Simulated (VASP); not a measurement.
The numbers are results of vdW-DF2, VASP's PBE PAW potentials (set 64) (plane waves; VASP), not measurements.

VASP input:

### POSCAR
```
PbSe
1.0
  0.0000000000   3.0600000000   3.0600000000
  3.0600000000   0.0000000000   3.0600000000
  3.0600000000   3.0600000000   0.0000000000
Pb Se
1 1
direct
  0.0000000000   0.0000000000   0.0000000000
  0.5000000000   0.5000000000   0.5000000000
```

**KPOINTS**
```
Automatic mesh
0
Gamma
7 7 7
0 0 0
```

**INCAR**
```
AGGAC = 0.0
ALGO = Normal
EDIFF = 1E-6
EDIFFG = -0.01
ENCUT = 520
GGA = ML
IBRION = 2
ISIF = 3
ISMEAR = 0
LASPH = .TRUE.
LCHARG = .FALSE.
LMAXMIX = 4
LREAL = .FALSE.
LUSE_VDW = .TRUE.
LWAVE = .FALSE.
NELM = 100
NSW = 60
PREC = Accurate
SIGMA = 0.05
SYSTEM = PbSe
ZAB_VDW = -1.8867
```

POTCAR, in this order: Pb_d Se (PBE.64 set). Program: vasp_std.

Output of the run:

**OSZICAR**
```
       N       E                     dE             d eps       ncg     rms          rms(c)
DAV:   1     0.166111655058E+03    0.16611E+03   -0.95789E+03   560   0.144E+03
DAV:   2     0.924592192582E+01   -0.15687E+03   -0.15371E+03   596   0.352E+02
DAV:   3    -0.310095090859E+01   -0.12347E+02   -0.12221E+02   746   0.106E+02
DAV:   4    -0.336931244541E+01   -0.26836E+00   -0.26828E+00   602   0.192E+01
DAV:   5    -0.337971344353E+01   -0.10401E-01   -0.10401E-01   766   0.368E+00    0.290E+00
DAV:   6    -0.290369330976E+01    0.47602E+00   -0.14029E+00   792   0.944E+00    0.134E+00
DAV:   7    -0.290122339673E+01    0.24699E-02   -0.17095E-01   612   0.237E+00    0.809E-01
DAV:   8    -0.290381309097E+01   -0.25897E-02   -0.18104E-02   596   0.176E+00    0.193E-01
DAV:   9    -0.290294575697E+01    0.86733E-03   -0.35295E-03   846   0.663E-01    0.654E-02
DAV:  10    -0.290299881895E+01   -0.53062E-04   -0.30649E-04   572   0.176E-01    0.208E-02
DAV:  11    -0.290300704946E+01   -0.82305E-05   -0.37434E-05   608   0.733E-02    0.387E-03
DAV:  12    -0.290300769639E+01   -0.64693E-06   -0.35792E-06   698   0.237E-02
   1 F= -.29030077E+01 E0= -.29030077E+01  d E =-.290301E+01
       N       E                     dE             d eps       ncg     rms          rms(c)
DAV:   1    -0.895277133051E+01   -0.60498E+01   -0.23558E+02   680   0.328E+02    0.125E+01
DAV:   2    -0.411816204992E+01    0.48346E+01   -0.12842E+01   680   0.593E+01    0.497E+00
DAV:   3    -0.306449850274E+01    0.10537E+01   -0.45951E+00   674   0.343E+01    0.692E-01
DAV:   4    -0.306376308177E+01    0.73542E-03   -0.96994E-02   560   0.287E+00    0.365E-01
DAV:   5    -0.305930120404E+01    0.44619E-02   -0.18292E-02   704   0.134E+00    0.125E-01
DAV:   6    -0.305911390891E+01    0.18730E-03   -0.15472E-03   698   0.644E-01    0.452E-02
DAV:   7    -0.305910846625E+01    0.54427E-05   -0.11263E-04   584   0.104E-01    0.618E-03
DAV:   8    -0.305911058489E+01   -0.21186E-05   -0.58303E-06   654   0.175E-02    0.217E-03
DAV:   9    -0.305910951533E+01    0.10696E-05   -0.12997E-06   388   0.194E-02    0.185E-03
DAV:  10    -0.305910897234E+01    0.54299E-06   -0.23897E-07   298   0.894E-03
   2 F= -.30591090E+01 E0= -.30591090E+01  d E =-.156101E+00
       N       E                     dE             d eps       ncg     rms          rms(c)
DAV:   1    -0.360432248702E+01   -0.54521E+00   -0.15790E+01   680   0.653E+01    0.384E+00
DAV:   2    -0.314483924392E+01    0.45948E+00   -0.10192E+00   680   0.176E+01    0.134E+00
DAV:   3    -0.307956523599E+01    0.65274E-01   -0.29680E-01   686   0.899E+00    0.252E-01
DAV:   4    -0.307999397241E+01   -0.42874E-03   -0.67503E-03   616   0.660E-01    0.105E-01
DAV:   5    -0.308010338055E+01   -0.10941E-03   -0.68131E-04   702   0.238E-01    0.492E-02
DAV:   6    -0.308012033690E+01   -0.16956E-04   -0.94643E-05   566   0.117E-01    0.112E-02
DAV:   7    -0.308011054393E+01    0.97930E-05   -0.11576E-05   572   0.312E-02    0.429E-03
DAV:   8    -0.308010880004E+01    0.17439E-05   -0.10986E-06   466   0.144E-02    0.153E-03
DAV:   9    -0.308010872938E+01    0.70657E-07   -0.13488E-07   286   0.438E-03
   3 F= -.30801087E+01 E0= -.30801087E+01  d E =-.177101E+00
```

### OUTCAR
```
------------------------ aborting loop because EDIFF is reached ----------------------------------------
  FORCE on cell =-STRESS in cart. coord.  units (eV):
  Direction    XX          YY          ZZ          XY          YZ          ZX
  --------------------------------------------------------------------------------------
  Total        0.0161948      0.0161948      0.0161948     -0.0000000      0.0000000     -0.0000000
  in kB        0.3946653      0.3946653      0.3946653     -0.0000000      0.0000000     -0.0000000
  external PRESSURE =       0.3946653 kB  Pullay stress =       0.0000000 kB
  volume of cell :       65.74
      direct lattice vectors                 reciprocal lattice vectors
     0.000000000  3.203381851  3.203381851    -0.156085045  0.156085045  0.156085045
     3.203381851  0.000000000  3.203381851     0.156085045 -0.156085045  0.156085045
     3.203381851  3.203381851 -0.000000000     0.156085045  0.156085045 -0.156085045
  FREE ENERGIE OF THE ION-ELECTRON SYSTEM (eV)
  ---------------------------------------------------
  free  energy   TOTEN  =        -3.0801087294 eV

  energy  without entropy=       -3.0801087294  energy(sigma->0) =       -3.08010873

 reached required accuracy - stopping structural energy minimisation
```
(Selected blocks of OUTCAR.)

### CONTCAR
```
PbSe
   1.00000000000000
     0.0000000000000000    3.2033818510522862    3.2033818510522862
     3.2033818510522862    0.0000000000000000    3.2033818510522862
     3.2033818510522862    3.2033818510522862   -0.0000000000000000
  Pb              Se
     1     1
Direct
     0.0000000000000000    0.0000000000000000    0.0000000000000000
     0.5000000000000000    0.5000000000000000    0.5000000000000000
```

**OUTCAR**
```
 val. band max:        3.3240398286   @ k =   0.4286   0.0000   0.0000

 cond. band min:       4.3316417444   @ k =   0.4286   0.0000   0.0000


 Fermi energy:         3.5587802857

 k-point     1 :       0.0000    0.0000    0.0000
  band No.  band energies     occupation
      1     -13.1290      2.00000
      2     -13.1290      2.00000
      3     -13.1290      2.00000
      4     -13.1285      2.00000
      5     -13.1285      2.00000
      6      -9.0713      2.00000
      7      -3.1537      2.00000
      8       2.2601      2.00000
      9       2.2601      2.00000
     10       2.2601      2.00000
     11       7.7468      0.00000
     12       7.7468      0.00000
     13       7.7468      0.00000
     14      10.5238      0.00000

 k-point     2 :       0.1429    0.0000    0.0000
  band No.  band energies     occupation
      1     -13.1309      2.00000
      2     -13.1309      2.00000
      3     -13.1284      2.00000
      4     -13.1255      2.00000
      5     -13.1255      2.00000
      6      -8.9567      2.00000
      7      -3.4414      2.00000
      8       2.3061      2.00000
      9       2.3061      2.00000
     10       2.4439      2.00000
     11       6.7630      0.00000
     12       7.1631      0.00000
     13       7.1631      0.00000
     14      10.3147      0.00000

 k-point     3 :       0.2857    0.0000    0.0000
  band No.  band energies     occupation
      1     -13.1361      2.00000
      2     -13.1361      2.00000
      3     -13.1272      2.00000
      4     -13.1176      2.00000
      5     -13.1176      2.00000
      6      -8.6626      2.00000
      7      -4.0830      2.00000
      8       2.4362      2.00000
      9       2.4362      2.00000
     10       2.8532      2.00000
     11       5.3546      0.00000
     12       6.1745      0.00000
     13       6.1745      0.00000
     14      10.6228      0.00000

 k-point     4 :       0.4286    0.0000    0.0000
  band No.  band energies     occupation
...
```

Energy and stress use the plane-wave basis of the starting cell. Unless said otherwise, spin-orbit coupling is left out, though it shifts the bands of the heavy elements here. The band edges are read on the k-mesh, which misses the L point (0.5 0 0), where rock salt PbSe has its gap, so the gap between them is too wide.

The compound is PbSe in the rock salt structure. This run relaxes it. Symmetry was kept, so distortions that lower it aren't found.
